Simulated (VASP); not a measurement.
Consider the following.

```
CELL_PARAMETERS angstrom
      0.00000     3.71827     3.71827
      3.71827     0.00000     3.71827
      3.71827     3.71827     0.00000
ATOMIC_POSITIONS crystal
  Si 0.25000 0.25000 0.25000
  Si 0.00000 0.00000 0.00000
  O  0.12500 0.12500 0.62500
  O  0.12500 0.62500 0.12500
  O  0.12500 0.12500 0.12500
  O  0.62500 0.12500 0.12500
```

These are PBEsol GGA, VASP's PBE PAW potentials (set 64) (plane waves; VASP) values and carry that method's errors. Settings: 520 eV cut-off, 5×5×5 Γ-centred mesh, Gaussian smearing of 0.010 eV, potentials Si O.

Give the electronic dielectric tensor ε∞ (DFPT, local fields included).

```
2.08  0.00  0.00
0.00  2.08  0.00
0.00  0.00  2.08
```

Give the Born effective charges.

```csv
atom,Z*xx,Z*yy,Z*zz,mean
Si1,3.46,3.46,3.46,3.46
Si2,3.46,3.46,3.46,3.46
O3,-1.73,-1.73,-1.73,-1.73
O4,-1.73,-1.73,-1.73,-1.73
O5,-1.73,-1.73,-1.73,-1.73
O6,-1.73,-1.73,-1.73,-1.73
```

Which frequencies do the optical Γ-point modes have (no LO-TO splitting)?

83i (×3), 341 (×2), 408 (×3), 746 (×3), 1121 (×3), 1189 cm⁻¹. The imaginary modes mark an instability.

The structure comes from a computed database's SiO2 entry (Fd-3m); how it stands against other phases isn't given here. It was relaxed first.
